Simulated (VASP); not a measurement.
Method: PBE GGA, VASP's PBE PAW potentials (set 64) (plane waves; VASP 6.6.1).

VASP input:

POSCAR:
```
CdI2
1.0
  4.3381163355   0.0000000000   0.0000000000
 -2.1690581678   3.7569192585   0.0000000000
  0.0000000000   0.0000000000   7.5819280706
Cd I
1 2
Cartesian
  0.0000000000   0.0000000000   0.0000000000
 -0.0000021691   2.5046140913   1.8879000896
  2.1690603368   1.2523051672   5.6940279810
```

**KPOINTS**
```
Automatic mesh
0
gamma
8 8 4
```

**INCAR**
```
ALGO  =  Fast
EDIFF  =  1E-5
EDIFFG  =  -0.03
ENCUT  =  400
GGA  =  PE
IBRION  =  2
ISIF  =  2
ISMEAR  =  0
LASPH  =  .TRUE.
LCHARG  =  .FALSE.
LMAXMIX  =  4
LREAL  =  .FALSE.
LWAVE  =  .FALSE.
NELM  =  100
NELMIN  =  4
NSW  =  20
PREC  =  Normal
SIGMA  =  0.05
SYSTEM  =  CdI2
```

POTCAR, in this order: Cd I (PBE.64 set). Program: vasp_std.

Without a dispersion term in the relaxation, distances and binding between the weakly bound layers, chains or molecules are unreliable, and so is what depends on them.

Problem. What does the run give for the energy per atom (σ→0)?

Solution. 
```json
{
 "energy per atom (σ→0)": "-1.849 eV/atom"
}
```

**OSZICAR**
```
...
DAV:   1    -0.553585469526E+01    0.33951E-02   -0.32233E+00  1203   0.773E+00    0.863E-01
RMM:   2    -0.554578916845E+01   -0.99345E-02   -0.11085E-01  1190   0.177E+00    0.238E-01
RMM:   3    -0.554669542482E+01   -0.90626E-03   -0.10205E-02  1188   0.710E-01    0.173E-01
RMM:   4    -0.554678709294E+01   -0.91668E-04   -0.20083E-03  1144   0.348E-01    0.642E-02
RMM:   5    -0.554683241072E+01   -0.45318E-04   -0.42631E-04  1044   0.163E-01    0.297E-02
RMM:   6    -0.554684200056E+01   -0.95898E-05   -0.11021E-04   993   0.746E-02    0.841E-03
RMM:   7    -0.554684461961E+01   -0.26191E-05   -0.19732E-05   704   0.300E-02
   4 F= -.55468446E+01 E0= -.55468446E+01  d E =-.119472E+00
```

The compound is CdI2 in the 1T layered structure. This run relaxes the ions in a fixed cell. Symmetry was kept, so distortions that lower it aren't found.
